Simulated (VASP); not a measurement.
# PPd2 under several levels and settings, part 3 of 3

Several runs on PPd2, each with its own level, job or cell. The cell is generated by rule, not measured, and may not be a known phase.

VASP 6.6.1, plane waves and PAW; the level of theory is named at each step.

Still holding for the runs below: The k-mesh is coarse for a metal.

So far, pressure (GPa): step 2 (rough relaxation of the start cell, PBE) 0.0230; step 3 (reference run, PBE) 0.460; step 4 (a single point (r2SCAN + U, through ASE)) -4.32.

### Step 5. Field gradients at the nuclei (PBEsol + D3, cell expanded)

This step: PBEsol with D3; plane waves and PAW (P, Pd); invented cell (VASP 6.6.1).

Field gradients probe how far the charge around each nucleus departs from cubic symmetry; LASPH keeps the non-spherical terms inside the spheres. PBEsol restores the gradient expansion of exchange and is tuned for the cells of solids. A dispersion term adds the long-range attraction that semilocal functionals lack. D3 makes the C6 coefficients depend on coordination; zero damping switches the term off at short range.

File INCAR:

```
SYSTEM = PPd2
PREC = Accurate
ENCUT = 400
EDIFF = 1E-07
NELM = 100
ISMEAR = 1
SIGMA = 0.1
LREAL = .FALSE.
ALGO = Normal
GGA = PS
IVDW = 11
NBANDS = 18
LORBIT = 11
LWAVE = .FALSE.
LCHARG = .FALSE.
LEFG = .TRUE.
LASPH = .TRUE.
```

File POSCAR:

```
PPd2
1.0
    4.8578251521     -0.0000000012      0.0000000000
   -2.4289125835      4.2069999841      0.0000000000
    0.0000000000      0.0000000000      2.8853162182
P Pd
1 2
Direct
    0.0000000000      0.0000000000      0.0000000000
    0.3333333300      0.6666666700      0.0000000000
    0.6666666700      0.3333333300      0.0000000000
```

File KPOINTS:

```
Automatic mesh
0
Gamma
5 5 8
0 0 0
```

Potentials, in the order of the species: P and Pd (PBE family, release 64).

Started as:

```console
> mpirun -np 1 vasp_std
```

The program printed:

```text
[banner, memory and clock lines left out]
running    1 mpi-ranks, on    1 nodes
 distrk:  each k-point on    1 cores,    1 groups
 distr:  one band on    1 cores,    1 groups

 POSCAR found type information on POSCAR P Pd
 POSCAR found :  2 types and       3 ions
 [... a notice as in an earlier step ...]

 LDA part: xc-table for (Slater+PW92), standard interpolation
 POSCAR, INCAR and KPOINTS ok, starting setup
 FFT: planning ... GRIDC
 FFT: planning ... GRID_SOFT
 FFT: planning ... GRID
 WAVECAR not read
 entering main loop
       N       E                     dE             d eps       ncg     rms          rms(c)
DAV:   1     0.101101659227E+03    0.10110E+03   -0.10120E+04   900   0.996E+02
DAV:   2    -0.132939754700E+02   -0.11440E+03   -0.10943E+03  1030   0.225E+02
DAV:   3    -0.167305046817E+02   -0.34365E+01   -0.33657E+01  1026   0.378E+01
DAV:   4    -0.167618736359E+02   -0.31369E-01   -0.31349E-01  1002   0.400E+00
DAV:   5    -0.167623771607E+02   -0.50352E-03   -0.50350E-03  1018   0.520E-01    0.640E+00
DAV:   6    -0.164801379561E+02    0.28224E+00   -0.14296E+00   960   0.977E+00    0.337E+00
DAV:   7    -0.164201206066E+02    0.60017E-01   -0.27869E-01  1050   0.411E+00    0.209E+00
DAV:   8    -0.164039911825E+02    0.16129E-01   -0.96054E-02   950   0.241E+00    0.743E-01
DAV:   9    -0.164035583790E+02    0.43280E-03   -0.29511E-03   966   0.440E-01    0.100E-01
DAV:  10    -0.164035631548E+02   -0.47759E-05   -0.77321E-05  1000   0.552E-02    0.291E-02
DAV:  11    -0.164035630545E+02    0.10034E-06   -0.11002E-05  1002   0.210E-02    0.611E-03
DAV:  12    -0.164035634254E+02   -0.37092E-06   -0.91837E-07  1006   0.699E-03    0.187E-03
DAV:  13    -0.164035632451E+02    0.18034E-06   -0.13601E-07   550   0.211E-03    0.462E-04
DAV:  14    -0.164035632220E+02    0.23086E-07   -0.12489E-08   500   0.727E-04
ion   1
     0.0000000    -0.0000001    -0.0000000    -2.7815237     0.0000000     0.0000000
     0.0000365    -0.0000001    -0.0000000    -2.7815237     0.0000000     0.0000000
     0.0000503    -0.0000001    -0.0000000    -2.7815237     0.0000000     0.0000000
     0.0000692    -0.0000001    -0.0000000    -2.7815237     0.0000000     0.0000000
     0.0000953    -0.0000001    -0.0000000    -2.7815237     0.0000000     0.0000000

     0.0000000    -0.0000008    -0.0000000   -39.8605756     0.0000000     0.0000005
     0.0000365    -0.0000008    -0.0000000   -39.8604859     0.0000000     0.0000005
     0.0000503    -0.0000008    -0.0000000   -39.8604309     0.0000000     0.0000005
     0.0000692    -0.0000008    -0.0000000   -39.8603393     0.0000000     0.0000005
     0.0000953    -0.0000008    -0.0000000   -39.8601880     0.0000000     0.0000005

ion   2
     0.0000000    -0.0000004    -0.0000000     2.3070108    -0.0000000     0.0000003
     0.0000551    -0.0000004    -0.0000000     2.3070108    -0.0000000     0.0000003
     0.0000758    -0.0000004    -0.0000000     2.3070107    -0.0000000     0.0000003
     0.0001045    -0.0000004    -0.0000000     2.3070107    -0.0000000     0.0000003
     0.0001438    -0.0000004    -0.0000000     2.3070106    -0.0000000     0.0000003

     0.0000000    -0.0000051    -0.0000000   -20.1462439    -0.0000000     0.0000032
     0.0000551    -0.0000051    -0.0000000   -20.1382232    -0.0000000     0.0000032
     0.0000758    -0.0000051    -0.0000000   -20.1337570    -0.0000000     0.0000032
     0.0001045    -0.0000051    -0.0000000   -20.1265291    -0.0000000     0.0000032
     0.0001438    -0.0000051    -0.0000000   -20.1148789    -0.0000000     0.0000032

ion   3
     0.0000000    -0.0000004     0.0000000     2.3070108     0.0000000     0.0000003
     0.0000551    -0.0000004     0.0000000     2.3070108     0.0000000     0.0000003
     0.0000758    -0.0000004     0.0000000     2.3070107     0.0000000     0.0000003
     0.0001045    -0.0000004     0.0000000     2.3070107     0.0000000     0.0000003
     0.0001438    -0.0000004     0.0000000     2.3070106     0.0000000     0.0000003

     0.0000000    -0.0000051     0.0000000   -20.1462439     0.0000000     0.0000032
     0.0000551    -0.0000051     0.0000000   -20.1382232     0.0000000     0.0000032
     0.0000758    -0.0000051     0.0000000   -20.1337570     0.0000000     0.0000032
     0.0001045    -0.0000051     0.0000000   -20.1265291     0.0000000     0.0000032
     0.0001438    -0.0000051     0.0000000   -20.1148789     0.0000000     0.0000032

   1 F= -.17295871E+02 E0= -.17294633E+02  d E =-.371441E-02
```

It took 6.4 s on 1 MPI rank of Intel Xeon 6975P-C (Granite Rapids), shared host; peak memory 0.17 GiB.

Parts of OUTCAR (step 5):

```text
   k-points           NKPTS =     25   k-points in BZ     NKDIM =     25   number of bands    NBANDS=     18

   ENCUT  =  400.0 eV  29.40 Ry    5.42 a.u.   7.92  7.92  4.71*2*pi/ulx,y,z

   NELECT =      25.0000    total number of electrons

 E-fermi :   5.7126

 k-point     1 :       0.0000    0.0000    0.0000
  band No.  band energies     occupation
    ...
      8       4.4149      2.00000
      9       4.5412      2.00000
     10       4.5412      2.00000
     11       5.2164      2.00000
     12       5.2164      2.00000
     13       7.3639     -0.00000
     14       7.3639     -0.00000
     15       9.1782      0.00000
     16       9.1782      0.00000
     17       9.4534      0.00000
    ...

 Edisp (eV)   -0.89231

  Total     -10.21550   -10.21550    -7.73939     0.00000    -0.00000     0.00000
  in kB    -277.56356  -277.56356  -210.28554     0.00000    -0.00000     0.00000
  external pressure =     -255.14 kB  Pullay stress =        0.00 kB

 POSITION                                       TOTAL-FORCE (eV/Angst)
 -----------------------------------------------------------------------------------
      0.00000      0.00000      0.00000        -0.000000     -0.000000     -0.000000
     -0.00000      2.80467      0.00000        -0.000000      0.000000     -0.000000
      2.42891      1.40233      0.00000         0.000000      0.000000      0.000000
 -----------------------------------------------------------------------------------
    total drift:                               -0.000000      0.000000      0.000000

  FREE ENERGIE OF THE ION-ELECTRON SYSTEM (eV)
  ---------------------------------------------------
  free  energy   TOTEN  =       -17.2958713293 eV

  energy  without entropy=      -17.2921569220  energy(sigma->0) =      -17.29463319

 Electric field gradients after diagonalization (V/A^2)
 (convention: |V_zz| > |V_xx| > |V_yy|)
----------------------------------------------------------------------
 ion       V_xx      V_yy      V_zz     asymmetry (V_yy - V_xx)/ V_zz
----------------------------------------------------------------------
   1     -24.698   -24.696    49.393       0.000
   2     -12.627   -12.625    25.252       0.000
   3     -12.627   -12.625    25.252       0.000
----------------------------------------------------------------------

[... 1 part as in an earlier step ...]

[... 14 further parts left out ...]
```

Numbers from this step:

* SCF cycles: 14
* bands: 18
* irreducible k-points: 25
* free energy (TOTEN): -17.30 eV
* energy at zero smearing: -17.29 eV
* Fermi energy: 5.713 eV
* pressure: -25.51 GPa

Electric field gradients, by row:

```tsv
atom	Vxx (V/Å²)	Vyy (V/Å²)	Vzz (V/Å²)	asymmetry
P1	-24.7	-24.7	49.39	0
Pd2	-12.63	-12.62	25.25	0
Pd3	-12.63	-12.62	25.25	0
```

The largest gradient, 49.39 V/Å², sits on P1; the stable nuclei of P have no quadrupole moment in their ground state, so NMR and NQR don't see it.

### Step 6. A single point (PBE + rVV10, cell strained)

This step: PBE with rVV10, spin-polarised from a ferromagnetic start; plane waves and PAW (P, Pd); invented cell (VASP 6.6.1).

A single point gives energy, forces and stress at these settings. LUSE_VDW switches on a nonlocal correlation term for dispersion.

File INCAR:

```
SYSTEM = PPd2
PREC = Accurate
ENCUT = 400
EDIFF = 1E-06
NELM = 100
ISMEAR = -1
SIGMA = 0.05
LREAL = .FALSE.
ALGO = Normal
GGA = PE
LUSE_VDW = .TRUE.
IVDW_NL = 2
BPARAM = 10
CPARAM = 0.0093
LASPH = .TRUE.
NBANDS = 20
ISPIN = 2
MAGMOM = 0.5 0 0
LMAXMIX = 4
LORBIT = 11
LWAVE = .FALSE.
LCHARG = .FALSE.
ISIF = 2
```

File POSCAR:

```
PPd2
1.0
    4.5286880000     -0.0148040000     -0.0183050000
   -2.2771640000      3.8911990000      0.0564730000
   -0.0108720000      0.0324540000      2.6825290000
P Pd
1 2
Direct
    0.0000000000      0.0000000000      0.0000000000
    0.3333333300      0.6666666700      0.0000000000
    0.6666666700      0.3333333300      0.0000000000
```

File KPOINTS:

```
Automatic mesh
0
Gamma
6 6 8
0 0 0
```

Started as:

```console
> mpirun -np 1 vasp_std
```

The program printed:

```text
[banner, memory and clock lines left out]
running    1 mpi-ranks, on    1 nodes
 distrk:  each k-point on    1 cores,    1 groups
 distr:  one band on    1 cores,    1 groups

 POSCAR found type information on POSCAR P Pd
 POSCAR found :  2 types and       3 ions
|                                                                             |
|               ----> ADVICE to this user running VASP <----                  |
|                                                                             |
|     You have switched on vdW-DFT.                                           |
|     This routine was written and supplied by Jiri Klimes. We recommend      |
|     that you carefully read and cite the following publications:            |
|       J. Klimes, D.R. Bowler, A. Michelides                                 |
|          J. Phys.: Cond Matt. 22 022201 (2010)                              |
|       J. Klimes, D.R. Bowler, A. Michelides                                 |
|          Phys. Rev. B. 83, 195131 (2011)                                    |
|     and references therein.                                                 |
|                                                                             |

 LDA part: xc-table for (Slater+PW92), standard interpolation
 POSCAR, INCAR and KPOINTS ok, starting setup
 FFT: planning ... GRIDC
 FFT: planning ... GRID_SOFT
 FFT: planning ... GRID
 WAVECAR not read
 entering main loop
       N       E                     dE             d eps       ncg     rms          rms(c)
Total rVV10 correction in eV:      0.8334423    33.8689227
DAV:   1     0.109928931626E+03    0.10993E+03   -0.10315E+04 11840   0.921E+02
DAV:   2    -0.120218462615E+02   -0.12195E+03   -0.11648E+03 13128   0.225E+02
DAV:   3    -0.152281724354E+02   -0.32063E+01   -0.31794E+01 13672   0.365E+01
DAV:   4    -0.152529598309E+02   -0.24787E-01   -0.24781E-01 13152   0.350E+00
DAV:   5    -0.152533590317E+02   -0.39920E-03   -0.39919E-03 13688   0.459E-01    0.114E+01
Total rVV10 correction in eV:      0.8067774    33.8689239
DAV:   6    -0.150170758191E+02    0.23628E+00   -0.15202E+00 13216   0.104E+01    0.632E+00
Total rVV10 correction in eV:      0.8062073    33.8689240
DAV:   7    -0.149359538794E+02    0.81122E-01   -0.28998E-01 12864   0.447E+00    0.376E+00
Total rVV10 correction in eV:      0.7976704    33.8689239
DAV:   8    -0.149160785153E+02    0.19875E-01   -0.83765E-02 13236   0.218E+00    0.541E-01
Total rVV10 correction in eV:      0.7985926    33.8689239
DAV:   9    -0.149148649543E+02    0.12136E-02   -0.58654E-03 12668   0.430E-01    0.232E-01
Total rVV10 correction in eV:      0.7988443    33.8689239
DAV:  10    -0.149147865663E+02    0.78388E-04   -0.85671E-04 13300   0.232E-01    0.106E-01
Total rVV10 correction in eV:      0.7988349    33.8689239
DAV:  11    -0.149147905912E+02   -0.40249E-05   -0.36433E-05 13672   0.360E-02    0.366E-02
Total rVV10 correction in eV:      0.7988536    33.8689239
DAV:  12    -0.149147907026E+02   -0.11144E-06   -0.15260E-05 13336   0.284E-02    0.721E-03
Total rVV10 correction in eV:      0.7988623    33.8689239
DAV:  13    -0.149147902990E+02    0.40364E-06   -0.15455E-06 10116   0.874E-03
Total rVV10 correction in eV:      0.7988730    33.8689239
Total rVV10 correction in eV:      0.7988659    33.8689239
   1 F= -.14914790E+02 E0= -.14909142E+02  d E =-.112970E-01  mag=     0.0000
```

The job ended after 74 s (1 MPI rank; peak memory 0.34 GiB).

OUTCAR, selected parts (step 6):

```text
   k-points           NKPTS =    148   k-points in BZ     NKDIM =    148   number of bands    NBANDS=     20

   ENCUT  =  400.0 eV  29.40 Ry    5.42 a.u.   7.39  7.35  4.37*2*pi/ulx,y,z

   NELECT =      25.0000    total number of electrons

 E-fermi :   8.8344

 spin component 1
 k-point     1 :       0.0000    0.0000    0.0000
  band No.  band energies     occupation
    ...
      8       7.1672      1.00000
      9       7.1934      1.00000
     10       7.6032      1.00000
     11       8.1571      1.00000
     12       8.1626      1.00000
     13      11.0408      0.00000
     14      11.1336      0.00000
     15      12.1915      0.00000
     16      12.2229      0.00000
     17      13.6427      0.00000
    ...

 k-point     2 :       0.1667    0.0000    0.0000
  band No.  band energies     occupation
    ...
      8       7.1367      1.00000
      9       7.1996      1.00000
     10       8.0860      1.00000
     11       8.2001      1.00000
     12       8.3277      0.99996
     13       9.6129      0.00000
     14       9.6885      0.00000
     15      13.0083      0.00000
     16      13.7608      0.00000
     17      13.8441      0.00000
    ...

  Total       -0.4933180     -0.3842103     -0.3507952      0.0295622     -0.0215155      0.0076919
  in kB      -16.7548249    -13.0491411    -11.9142448      1.0040365     -0.7307435      0.2612438
  external PRESSURE =     -13.9060703 kB  Pullay stress =       0.0000000 kB

 POSITION                                       TOTAL-FORCE (eV/Angst)
 -----------------------------------------------------------------------------------
      0.00000      0.00000      0.00000        -0.000000      0.000000     -0.000000
     -0.00855      2.58920      0.03155         0.082830     -0.127029     -0.001618
      2.26007      1.28720      0.00662        -0.082830      0.127029      0.001618
 -----------------------------------------------------------------------------------
    total drift:                               -0.000000      0.000000     -0.000000

  FREE ENERGIE OF THE ION-ELECTRON SYSTEM (eV)
  ---------------------------------------------------
  free  energy   TOTEN  =       -14.9147902990 eV

  energy  without entropy=      -14.9034933011  energy(sigma->0) =      -14.90914180

 magnetization (x)
# of ion       s       p       d       tot
------------------------------------------
    1       -0.000  -0.000   0.000  -0.000
    2       -0.000   0.000   0.000   0.000
    3       -0.000   0.000   0.000   0.000
--------------------------------------------------
tot         -0.000  -0.000   0.000   0.000

[... 1 part as in an earlier step ...]

[... 19 further parts left out ...]
```

Numbers from this step:

```
SCF cycles              : 13
bands                   : 20
irreducible k-points    : 148
symmetry operations     : 2
free energy (TOTEN)     : -14.91 eV
energy at zero smearing : -14.91 eV
Fermi energy            : 8.834 eV
pressure                : -1.391 GPa
```

The spin moment in the PAW sphere vanishes on all atoms.

Force by atom:

```tsv
atom	x (eV/Å)	y (eV/Å)	z (eV/Å)	size
P1	0.000	0.000	0.000	0.000
Pd2	0.083	-0.127	-0.002	0.152
Pd3	-0.083	0.127	0.002	0.152
```

The pressure is -1.39 GPa and the largest force 0.152 eV/Å, so the cell is not at a minimum at these settings.

### Step 7. Summary of results

| Item | Value |
| --- | --- |
| pressure (PBE, 6×6×8 mesh) | 0.460 GPa (xx, yy, zz: 0.10, 0.10, 1.17) |
| pressure (r2SCAN + U, 6×6×8 mesh, zero-moment start) | -4.32 GPa (xx, yy, zz: -4.76, -4.76, -3.42) |
| moment of the cell (r2SCAN + U, 6×6×8 mesh, zero-moment start) | 0 μB |
| largest field gradient Vzz (PBEsol + D3, 5×5×8 mesh, cell expanded) | 49.39 V/Å² on P1 |
| pressure (PBE + rVV10, 6×6×8 mesh, cell strained, ferromagnetic start) | -1.39 GPa |
| moment of the cell (PBE + rVV10, 6×6×8 mesh, cell strained, ferromagnetic start) | 0 μB |

Total energies from different functionals or data sets have different zeros and can't be compared. Rough relaxation of the start cell: The cell shrank by 2.7 % in volume. Spin-orbit coupling is left out; it would split some degenerate bands. The k-sampling is coarse for a metal, so the Fermi level, moments, pressures and the shape of the cell carry errors. With an odd electron count and no spin the cell is a metal by construction. In such a metal, moments, volume and the states at the Fermi level hinge on the chosen U. No search among competing phases was made. All values are for a static lattice at zero temperature.

[Lines on the potential files, build, host, timing and source positions are cut from VASP's logs without a mark.]

[Logs are printed without paths, hosts, clocks, repeated set-up lines and the standing remarks that a program may print on its own settings, such as how far it seeks lower states.]

[Hosts, paths, dates, database ids (printed as entryN), source tags and the programs' standing remarks are cut or masked in the printed files.]

[A measured line is paired with the nearest computed mode of its activity, which favours agreement.]

[In band tables of VASP the shares of atoms and orbitals are scaled to a sum of 1 inside the atoms' spheres.]
